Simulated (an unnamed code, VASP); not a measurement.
# Cross-check of AlAs between VASP and the unnamed code

Aim: how closely do two programs agree when they are given the same cell, functional and k mesh? The cell is taken from a series of runs on this material, whose earlier steps may have relaxed, scaled, displaced or heated it; both programs get it as it stands.

Calculated with the unnamed code; plane waves, with VASP 6.6.1 beside it; PBEsol.

### 1. Set-up

The cell holds 2 atoms: 1 Al and 1 As. Cell: a = 4.228 Å, b = 4.228 Å, c = 24.700 Å, α = 90.0°, β = 90.0°, γ = 120.0°. Vacuum lies along c.

Structure file:

```
Al As
1.0
     4.22774    0.00000    0.00000
    -2.11387    3.66133    0.00000
     0.00000    0.00000   24.70000
Al As
1 1
Direct
  0.33333 0.66667 0.40935
  0.66667 0.33333 0.40037
```

### 2. VASP: zone-centre phonons, PBEsol

Second derivatives magnify differences that forces hide, and they need a tight electronic threshold.

Lines of VASP's logs that name or quote its potential files are left out.

Input file INCAR:

```
SYSTEM = AlAs
PREC = Accurate
ENCUT = 500
EDIFF = 1E-08
NELM = 120
ISMEAR = 0
SIGMA = 0.01
LREAL = .FALSE.
ALGO = Normal
GGA = PS
NBANDS = 10
LORBIT = 11
LWAVE = .FALSE.
LCHARG = .FALSE.
ISIF = 2
IBRION = 8
LASPH = .TRUE.
GGA_COMPAT = .FALSE.
EFERMI = MIDGAP
NELMDL = -8
KPAR = 2
```

Input file POSCAR:

```
AlAs
1.0
    4.2277394487      0.0000000000      0.0000000000
   -2.1138697243      3.6613297632      0.0000000000
    0.0000000000      0.0000000000     24.7000000000
Al As
1 1
Direct
    0.3333333333      0.6666666667      0.4093488361
    0.6666666666      0.3333333334      0.4003677631
```

Input file KPOINTS:

```
Automatic mesh
0
Gamma
9 9 1
0 0 0
```

The projector-augmented-wave data sets are Al and As (PBE family, release 64).

Started as:

```sh
$ mpirun -np 2 vasp_std
```

Numbers of over 12 decimals in the logs are rounded to 6 here.

What it wrote:

```text
[banner, memory and clock lines left out]
running    2 mpi-ranks, on    1 nodes
 distrk:  each k-point on    1 cores,    2 groups
 distr:  one band on    1 cores,    1 groups

 POSCAR found type information on POSCAR AlAs
 POSCAR found :  2 types and       2 ions
|                                                                             |
|               ----> ADVICE to this user running VASP <----                  |
|                                                                             |
|     You enforced a specific xc type in the INCAR file but a different       |
|     [... a line on the potential file left out ...]
|     I HOPE YOU KNOW WHAT YOU ARE DOING!                                     |
|                                                                             |

 LDA part: xc-table for (Slater+PW92), standard interpolation
 POSCAR, INCAR and KPOINTS ok, starting setup
 FFT: planning ... GRIDC
 FFT: planning ... GRID_SOFT
 FFT: planning ... GRID
 WAVECAR not read
 entering main loop
       N       E                     dE             d eps       ncg     rms          rms(c)
DAV:   1     0.384743074114E+02    0.38474E+02   -0.20097E+03   240   0.465E+02
DAV:   2    -0.397426595485E+01   -0.42449E+02   -0.37894E+02   338   0.724E+01
DAV:   3    -0.904414934644E+01   -0.50699E+01   -0.50590E+01   310   0.313E+01
DAV:   4    -0.922565392650E+01   -0.18150E+00   -0.18145E+00   352   0.728E+00
DAV:   5    -0.922672249977E+01   -0.10686E-02   -0.10685E-02   372   0.566E-01
DAV:   6    -0.922673131926E+01   -0.88195E-05   -0.88193E-05   350   0.527E-02
DAV:   7    -0.922673147999E+01   -0.16074E-06   -0.16066E-06   374   0.713E-03
DAV:   8    -0.922673148395E+01   -0.39578E-08   -0.38243E-08   366   0.926E-04    0.325E+00
DAV:   9    -0.882425062319E+01    0.40248E+00   -0.10212E+00   284   0.326E+00    0.169E+00
DAV:  10    -0.876993800160E+01    0.54313E-01   -0.26739E-01   350   0.184E+00    0.720E-01
DAV:  11    -0.876460938443E+01    0.53286E-02   -0.25526E-02   348   0.693E-01    0.161E-01
DAV:  12    -0.876429377140E+01    0.31561E-03   -0.20682E-03   374   0.206E-01    0.938E-02
DAV:  13    -0.876418506105E+01    0.10871E-03   -0.67353E-04   334   0.105E-01    0.301E-02
DAV:  14    -0.876402069150E+01    0.16437E-03   -0.27682E-04   350   0.672E-02    0.210E-02
[...]
DAV:  21    -0.876519789963E+01   -0.28047E-04   -0.17578E-06   296   0.369E-03    0.344E-04
DAV:  22    -0.876520099271E+01   -0.30931E-05   -0.57017E-08   388   0.842E-04    0.174E-04
DAV:  23    -0.876520476247E+01   -0.37698E-05   -0.13084E-07   294   0.919E-04    0.887E-05
DAV:  24    -0.876520511541E+01   -0.35294E-06   -0.51230E-09   394   0.248E-04    0.383E-05
DAV:  25    -0.876520527362E+01   -0.15822E-06   -0.19318E-09   294   0.161E-04    0.186E-05
DAV:  26    -0.876520530181E+01   -0.28189E-07    0.51562E-10   378   0.487E-05    0.104E-05
DAV:  27    -0.876520531418E+01   -0.12374E-07    0.59077E-10   288   0.350E-05    0.110E-05
DAV:  28    -0.876520531835E+01   -0.41697E-08    0.79217E-10   352   0.149E-05
   1 F= -.87652053E+01 E0= -.87652053E+01  d E =0.000000E+00
 Linear response reoptimize wavefunctions to high precision
DAV:   1    -0.876520531982E+01   -0.14637E-08    0.79196E-10   298   0.116E-05
DAV:   2    -0.876520531981E+01    0.11369E-10    0.81768E-10   372   0.124E-06
 Linear response DOF=           4
 Linear response progress:
  Degree of freedom:   1/  4
       N       E                     dE             d eps       ncg     rms          rms(c)
RMM:   1    -0.715314922891E-02   -0.71531E-02    0.10778E-02  2006   0.556E-01
RMM:   2    -0.650671179566E-02    0.64644E-03   -0.62464E-04  1371   0.146E-01    0.520E-02
RMM:   3    -0.643565313195E-02    0.71059E-04   -0.46904E-05  1289   0.405E-02    0.311E-02
RMM:   4    -0.638705115496E-02    0.48602E-04   -0.22019E-05  1399   0.278E-02    0.408E-03
RMM:   5    -0.637689377222E-02    0.10157E-04   -0.10828E-06  1478   0.607E-03    0.156E-03
RMM:   6    -0.637153276212E-02    0.53610E-05   -0.17077E-07  1502   0.223E-03    0.700E-04
RMM:   7    -0.636933130061E-02    0.22015E-05   -0.26544E-08  1553   0.960E-04    0.185E-04
RMM:   8    -0.636914125771E-02    0.19004E-06   -0.50300E-09  1610   0.335E-04    0.545E-05
RMM:   9    -0.636909892150E-02    0.42336E-07   -0.58988E-09  1520   0.141E-04    0.127E-05
RMM:  10    -0.636906640720E-02    0.32514E-07   -0.55625E-09  1675   0.436E-05    0.646E-06
RMM:  11    -0.636905114742E-02    0.15260E-07   -0.21634E-09  1544   0.192E-05    0.139E-06
RMM:  12    -0.636905174689E-02   -0.59947E-09    0.10317E-09  1769   0.660E-06    0.167E-06
 first order change of Fermi-energy  -0.14675E-03
 force on displaced ion       1 direction 1 :  -9.233   0.000   0.000
 Linear response progress:
  Degree of freedom:   2/  4
       N       E                     dE             d eps       ncg     rms          rms(c)
RMM:   1    -0.104450472112E-01   -0.10445E-01    0.53942E-03   527   0.421E-01
RMM:   2    -0.105417085752E-01   -0.96661E-04   -0.32347E-04   414   0.994E-02    0.489E-02
RMM:   3    -0.104349573523E-01    0.10675E-03   -0.33800E-05   401   0.325E-02    0.277E-02
RMM:   4    -0.103164572574E-01    0.11850E-03   -0.11686E-05   454   0.197E-02    0.679E-03
RMM:   5    -0.102701237937E-01    0.46333E-04   -0.22133E-06   465   0.803E-03    0.209E-03
RMM:   6    -0.102607137843E-01    0.94100E-05   -0.36218E-07   464   0.273E-03    0.125E-03
RMM:   7    -0.102572099282E-01    0.35039E-05   -0.30209E-07   461   0.230E-03    0.493E-04
RMM:   8    -0.102598021394E-01   -0.25922E-05   -0.12437E-07   474   0.114E-03    0.300E-04
RMM:   9    -0.102628377227E-01   -0.30356E-05   -0.11692E-07   478   0.883E-04    0.178E-04
RMM:  10    -0.102637356286E-01   -0.89791E-06   -0.10271E-07   490   0.754E-04    0.722E-05
RMM:  11    -0.102639943167E-01   -0.25869E-06   -0.24669E-08   491   0.361E-04    0.591E-05
RMM:  12    -0.102640789700E-01   -0.84653E-07   -0.28523E-08   493   0.345E-04    0.293E-05
RMM:  13    -0.102640623102E-01    0.16660E-07   -0.81694E-10   492   0.712E-05    0.139E-05
RMM:  14    -0.102640112220E-01    0.51088E-07   -0.15320E-09   498   0.874E-05    0.730E-06
RMM:  15    -0.102639924078E-01    0.18814E-07   -0.27759E-10   499   0.423E-05    0.589E-06
RMM:  16    -0.102640183511E-01   -0.25943E-07    0.10723E-10   495   0.223E-05    0.250E-06
RMM:  17    -0.102640260929E-01   -0.77418E-08    0.29281E-10   491   0.190E-05    0.201E-06
 first order change of Fermi-energy   0.42978E+00
 force on displaced ion       1 direction 3 :  -0.000   0.000  -0.319
 Linear response progress:
  Degree of freedom:   3/  4
       N       E                     dE             d eps       ncg     rms          rms(c)
RMM:   1    -0.450082735226E-01   -0.45008E-01    0.10210E-01  1871   0.116E+00
RMM:   2    -0.454987840613E-01   -0.49051E-03   -0.14294E-03  1408   0.231E-01    0.897E-02
RMM:   3    -0.456167575706E-01   -0.11797E-03   -0.20691E-04  1297   0.674E-02    0.493E-02
RMM:   4    -0.459506179581E-01   -0.33386E-03   -0.14005E-04  1384   0.502E-02    0.731E-03
RMM:   5    -0.459427236455E-01    0.78943E-05   -0.53817E-06  1415   0.125E-02    0.280E-03
RMM:   6    -0.459356719360E-01    0.70517E-05   -0.14088E-07  1605   0.257E-03    0.150E-03
RMM:   7    -0.459383585991E-01   -0.26867E-05   -0.59986E-08  1418   0.136E-03    0.282E-04
RMM:   8    -0.459408601838E-01   -0.25016E-05   -0.18781E-08  1563   0.558E-04    0.843E-05
RMM:   9    -0.459410398441E-01   -0.17966E-06   -0.29927E-09  1508   0.257E-04    0.384E-05
RMM:  10    -0.459412449023E-01   -0.20506E-06    0.36657E-09  1702   0.613E-05    0.105E-05
RMM:  11    -0.459412874458E-01   -0.42543E-07    0.73563E-09  1593   0.243E-05    0.458E-06
RMM:  12    -0.459412609912E-01    0.26455E-07    0.76958E-09  1646   0.126E-05    0.170E-06
RMM:  13    -0.459412613718E-01   -0.38064E-09   -0.79143E-10  1583   0.843E-06    0.256E-07
 first order change of Fermi-energy   0.15893E-03
 force on displaced ion       2 direction 1 :  -9.229   0.001   0.000
 Linear response progress:
  Degree of freedom:   4/  4
       N       E                     dE             d eps       ncg     rms          rms(c)
RMM:   1    -0.617043141577E-01   -0.61704E-01    0.81439E-02   464   0.108E+00
RMM:   2    -0.618580338281E-01   -0.15372E-03   -0.69067E-04   385   0.164E-01    0.413E-02
RMM:   3    -0.619182195620E-01   -0.60186E-04   -0.99934E-05   450   0.444E-02    0.226E-02
RMM:   4    -0.620035738484E-01   -0.85354E-04   -0.38781E-05   460   0.242E-02    0.747E-03
RMM:   5    -0.620044068232E-01   -0.83297E-06   -0.19727E-06   447   0.764E-03    0.149E-03
RMM:   6    -0.620020839057E-01    0.23229E-05   -0.67797E-08   460   0.148E-03    0.808E-04
RMM:   7    -0.620007159850E-01    0.13679E-05   -0.66749E-08   462   0.103E-03    0.325E-04
RMM:   8    -0.619996408977E-01    0.10751E-05   -0.67391E-08   470   0.885E-04    0.215E-04
RMM:   9    -0.619972382477E-01    0.24027E-05   -0.70524E-08   463   0.744E-04    0.113E-04
RMM:  10    -0.619972391043E-01   -0.85663E-09   -0.25208E-08   481   0.355E-04    0.598E-05
 first order change of Fermi-energy  -0.42271E+00
 force on displaced ion       2 direction 3 :  -0.000   0.000  -0.321
 Linear response finished
```

From OUTCAR (step 2):

```text
ion  position               nearest neighbor table
   1  0.333  0.667  0.409-   2 2.45   2 2.45   2 2.45
   2  0.667  0.333  0.400-   1 2.45   1 2.45   1 2.45

  LATTYP: Found a hexagonal cell.
 ALAT       =     4.2277394487
 C/A-ratio  =     5.8423657133

 Subroutine GETGRP returns: Found  6 space group operations
 (whereof  6 operations were pure point group operations)

The static configuration has the point symmetry C_3v.

 Found     12 irreducible k-points:

   k-points           NKPTS =     12   k-points in BZ     NKDIM =     12   number of bands    NBANDS=     10

   dimension x,y,z NGX =    32 NGY =   32 NGZ =  180
   dimension x,y,z NGXF=    64 NGYF=   64 NGZF=  360

   ENCUT  =  500.0 eV  36.75 Ry    6.06 a.u.   7.71  7.71 45.03*2*pi/ulx,y,z

   NELECT =       8.0000    total number of electrons

 k-points in reciprocal lattice and weights: Automatic mesh
   0.00000000  0.00000000  0.00000000       0.012
   0.11111111  0.00000000  0.00000000       0.074
   0.22222222 -0.00000000  0.00000000       0.074
   0.33333333  0.00000000  0.00000000       0.074
   0.44444444 -0.00000000  0.00000000       0.074
   0.11111111  0.11111111  0.00000000       0.074
   0.22222222  0.11111111  0.00000000       0.148
   0.33333333  0.11111111  0.00000000       0.148
   0.44444444  0.11111111  0.00000000       0.074
   0.22222222  0.22222222  0.00000000       0.074
   0.33333333  0.22222222  0.00000000       0.148
   0.33333333  0.33333333  0.00000000       0.025

 average (electrostatic) potential at core
       1 -84.5763       2 -57.4791

  Total       -3.0093019     -3.0093019     -0.0016454     -0.0000000      0.0000000     -0.0000000
  in kB      -12.6105007    -12.6105007     -0.0068950     -0.0000000      0.0000000     -0.0000000
  external PRESSURE =      -8.4092988 kB  Pullay stress =       0.0000000 kB

  energy-cutoff  :      500.00
  volume of cell :      382.33
      direct lattice vectors                 reciprocal lattice vectors
     4.227739449  0.000000000  0.000000000     0.236533025  0.136562406  0.000000000
    -2.113869724  3.661329763  0.000000000     0.000000000  0.273124811  0.000000000
     0.000000000  0.000000000 24.700000000     0.000000000  0.000000000  0.040485830

 POSITION                                       TOTAL-FORCE (eV/Angst)
 -----------------------------------------------------------------------------------
     -0.00000      2.44089     10.11092         0.000000     -0.000000      0.002449
      2.11387      1.22044      9.88908        -0.000000      0.000000     -0.002449
 -----------------------------------------------------------------------------------
    total drift:                                0.000000     -0.000000     -0.000100

 Eigenvectors and eigenvalues of the dynamical matrix
 ----------------------------------------------------

   1 f  =   10.664774 THz    67.008751 2PiTHz  355.738567 cm-1    44.105941 meV
             X         Y         Z           dx          dy          dz
     -0.000000  2.440887 10.110916     0.352425    0.781724   -0.000000
      2.113870  1.220443  9.889084    -0.211454   -0.469032    0.000000

   2 f  =   10.664774 THz    67.008751 2PiTHz  355.738567 cm-1    44.105941 meV
             X         Y         Z           dx          dy          dz
     -0.000000  2.440887 10.110916    -0.781724    0.352425   -0.000000
      2.113870  1.220443  9.889084     0.469032   -0.211454    0.000000

   3 f  =    1.982941 THz    12.459183 2PiTHz   66.143777 cm-1     8.200779 meV
             X         Y         Z           dx          dy          dz
     -0.000000  2.440887 10.110916    -0.000000    0.000000    0.856633
      2.113870  1.220443  9.889084     0.000000    0.000000   -0.515926

   4 f/i=    0.000810 THz     0.005091 2PiTHz    0.027026 cm-1     0.003351 meV
             X         Y         Z           dx          dy          dz
     -0.000000  2.440887 10.110916    -0.503566    0.105477    0.000000
      2.113870  1.220443  9.889084    -0.839280    0.175796    0.000000

   5 f/i=    0.000810 THz     0.005091 2PiTHz    0.027026 cm-1     0.003351 meV
             X         Y         Z           dx          dy          dz
     -0.000000  2.440887 10.110916    -0.105477   -0.503566   -0.000000
      2.113870  1.220443  9.889084    -0.175796   -0.839280   -0.000000

   6 f/i=    0.003161 THz     0.019862 2PiTHz    0.105446 cm-1     0.013074 meV
             X         Y         Z           dx          dy          dz
     -0.000000  2.440887 10.110916    -0.000000   -0.000000    0.515926
      2.113870  1.220443  9.889084    -0.000000   -0.000000    0.856633

 ELASTIC MODULI CONTR FROM IONIC RELAXATION (kBar)
 Direction    XX          YY          ZZ          XY          YZ          ZX
 --------------------------------------------------------------------------------
 XX         -17.1407     11.5166     -0.4584     -0.0000     -4.6466     -0.0000
 YY          11.5166    -17.1407     -0.4584     -0.0000      4.6466      0.0000
 ZZ          -0.4584     -0.4584     -0.0747     -0.0000     -0.0000     -0.0000
 XY          -0.0000     -0.0000     -0.0000    -14.3286      0.0000     -5.4771
 YZ          -4.6466      4.6466     -0.0000      0.0000     -1.5069     -0.0000
 ZX          -0.0000      0.0000     -0.0000     -5.4771     -0.0000     -2.0936
 --------------------------------------------------------------------------------
```

[end of part 1 of 2]

[Lines on the potential files, build, host, timing and source positions are cut from VASP's logs without a mark.]

[Logs are printed without paths, hosts, clocks, repeated set-up lines and the standing remarks that a program may print on its own settings, such as how far it seeks lower states.]

[Hosts, paths, dates, database ids (printed as entryN), source tags and the programs' standing remarks are cut or masked in the printed files.]

[VASP runs that did not converge can be left out without a line of their own.]
